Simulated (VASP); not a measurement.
The system is TaSn.

```
CELL_PARAMETERS angstrom
4.23000 0.00000 0.00000
-2.11500 3.66329 0.00000
0.00000 0.00000 5.50000
ATOMIC_POSITIONS crystal
Ta 0.00000 0.00000 0.50000
Ta 0.00000 0.00000 0.00000
Sn 0.33333 0.66667 0.25000
Sn 0.66667 0.33333 0.75000
```

The cell was built by a generator and needn't be a form met in nature.

| Item | Value |
| --- | --- |
| Program | VASP 6.6.1 |
| Task | relaxation of cell and atoms |
| Functional | PBE |
| Potentials or basis | VASP PAW PBE potentials, release 64 (Ta_pv, Sn_d) |
| Cutoff | 520 eV |
| k mesh | 6 × 6 × 4 |
| Occupations | gaussian, width 0.15 eV |
| Spin | no spin polarisation |

At the start: pressure 16.0 GPa; volume 21.31 Å³/atom.

Task: Where does the relaxation end?

Result: Over 13 steps the energy falls by 166.1 meV/atom and the volume is 23.27 Å³/atom (+9.2 %); space group P6_3/mmc (No. 194, to 0.05 Å).

Step by step:
```
step  energy change (eV)  largest force (eV/Å)  pressure (GPa)  volume (Å³)
   1              0.0000                0.0000           16.02        85.23
   2              0.4825                0.0000          -14.75       113.94
   3             -0.5700                0.0000           -1.82        96.12
   4             -0.5711                0.0000           -1.54        95.80
   5             -0.5714                0.0000           -1.10        95.53
   6             -0.6466                0.0000           -0.72        94.03
   7             -0.6608                0.0000            0.16        93.34
   8             -0.6634                0.0000            0.54        93.01
   9             -0.6638                0.0000            0.33        92.87
  10             -0.6633                0.0000            0.89        92.59
  11             -0.6638                0.0000            0.67        92.76
  12             -0.6617                0.0000           -0.79        93.89
  13             -0.6645                0.0000           -0.07        93.09
```

Final structure:
```xyz
4
Lattice="4.1979 0.0000 0.0000 -2.0989 3.6355 0.0000 0.0000 0.0000 6.1001" Properties=species:S:1:pos:R:3 pbc="T T T"
Ta    0.0000    0.0000    3.0500
Ta    0.0000    0.0000    0.0000
Sn    0.0000    2.4236    1.5250
Sn    2.0989    1.2118    4.5751
```

The PBE cell relaxation behind this (4 atoms in its input) took 50 s of wall time on 2 MPI ranks of Intel Xeon 6975P-C (Granite Rapids). The command was `mpirun -np 2 vasp_std > vasp.out`. The host was shared, so the time is rough.
